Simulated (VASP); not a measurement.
Write the native input for VASP 6.6.1 that does the following.

| Item | Value |
| --- | --- |
| Task | single point |
| Functional | PBE |
| Potentials or basis | VASP PAW PBE potentials, release 64 (Rb_sv, Ag, S) |
| Cutoff | 520 eV |
| k mesh | 6 × 6 × 6 |
| Occupations | fermi-dirac, width 0.05 eV |
| Spin | no spin polarisation |
| Further INCAR settings | ALGO = Normal; EDIFF = 1e-07; NBANDS = 24 |

The structure of RbAgS2 lies in POSCAR:

```
RbAgS2
1.0
    4.3743746700      0.0000000000      0.0000000000
    0.0000000000      2.7684514500      3.6895026600
    0.0000000000     -2.7684514500      3.6895026600
Rb Ag S
1 1 2
Direct
    0.0000000000      0.9987024100      0.9987024100
    0.5000000000      0.6146306400      0.6146306400
    0.5000000000      0.1516903600      0.4599756300
    0.5000000000      0.4599756300      0.1516903600
```

The cell was built by a generator and needn't be a form met in nature.

These files were run (other wordings do the same):

INCAR

```
SYSTEM = RbAgS2
PREC = Accurate
ENCUT = 520
EDIFF = 1E-7
ISMEAR = -1
SIGMA = 0.05
LREAL = .False.
LASPH = .True.
NELM = 80
ALGO = Normal
ISIF = 2
LWAVE = .False.
LCHARG = .False.
GGA = PE
NBANDS = 24
```

KPOINTS

```
Automatic mesh
0
Gamma
  6 6 6
  0 0 0
```

Potentials or basis: VASP PAW PBE potentials, release 64 (Rb_sv, Ag, S).

Launch:

```console
$ cat potpaw_PBE.64/Rb_sv/POTCAR potpaw_PBE.64/Ag/POTCAR potpaw_PBE.64/S/POTCAR > POTCAR
$ mpirun -np 1 vasp_std > vasp.out
```

It gave:

```json
{
 "Pressure": "25.9 GPa",
 "Largest force": "14.121 eV/Å",
 "Band gap on the k mesh": "none (metal or under the smearing width)"
}
```

Caveat: so large a pressure means that the cell lies far from this level's equilibrium, or that cutoff or potentials fall short; forces of over 1 eV/Å show positions far from the minimum, so gaps and moduli don't describe the material at rest.

Run time: 100 s on 1 thread of Intel(R) Xeon(R) Platinum 8259CL CPU @ 2.50GHz (Skylake/Cascade Lake) (shared host), peak memory 0.27 GiB.
